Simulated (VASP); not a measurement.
Data:

```
CELL_PARAMETERS angstrom
     -3.12234     3.12234     3.12234
      3.12234    -3.12234     3.12234
      3.12234     3.12234    -3.12234
ATOMIC_POSITIONS crystal
  Cs 0.00000 0.00000 0.00000
```

The numbers are results of SCAN meta-GGA, VASP's PBE PAW potentials (set 64) (plane waves; VASP 6.6.1), not measurements. Settings: 520 eV cut-off, 9×9×9 Γ-centred mesh, tetrahedra with Blöchl corrections, potentials Cs_sv, 8 bands. Four of these bands are the 5s and 5p semicore states, so well above the Fermi level the density of states can be too low for want of higher bands.

Unless said otherwise, spin-orbit coupling is left out, though it shifts the bands of the heavy elements here.

Question: Tabulate the total density of states (states/eV per cell) against energy (eV; zero at the valence-band maximum or, without a gap, the Fermi level).

Answer: 
```
E (eV) | DOS (states/eV)
    -9.91 |  0.00
    -9.71 |  0.00
    -9.41 |  0.00
    -9.22 |  0.00
    -9.02 |  0.00
    -8.82 |  0.00
    -8.53 |  0.00
    -8.33 |  0.00
    -8.13 |  0.00
    -7.84 |  0.00
    -7.64 |  0.00
    -7.44 |  0.00
    -7.25 |  0.00
    -6.95 |  0.00
    -6.75 |  0.00
    -6.56 |  0.00
    -6.26 |  0.00
    -6.06 |  0.00
    -5.87 |  0.00
    -5.67 |  0.00
    -5.37 |  0.00
    -5.18 |  0.00
    -4.98 |  0.00
    -4.68 |  0.00
    -4.49 |  0.00
    -4.29 |  0.00
    -4.09 |  0.00
    -3.79 |  0.00
    -3.60 |  0.00
    -3.40 |  0.00
    -3.10 |  0.00
    -2.91 |  0.00
    -2.71 |  0.00
    -2.42 |  0.00
    -2.22 |  0.00
    -2.02 |  0.00
    -1.82 |  0.00
    -1.53 | ## 0.20
    -1.33 | ### 0.33
    -1.13 | #### 0.42
    -0.84 | ##### 0.57
    -0.64 | ###### 0.67
    -0.44 | ####### 0.80
    -0.25 | ######## 0.94
     0.05 | ############ 1.43
     0.25 | ############# 1.53
     0.44 | ########### 1.33
     0.74 | ########### 1.35
     0.94 | ############################## 3.54
     1.13 | ################# 2.06
     1.33 | ################# 1.96
     1.63 | ################## 2.14
     1.82 | ######################### 2.98
     2.02 | ##################### 2.47
```
Within 2 eV below the Fermi level the largest weight inside VASP's projection spheres is Cs s, then Cs p.

The compound is Cs in the bcc structure. It was relaxed first, which changed the volume by +7 %.
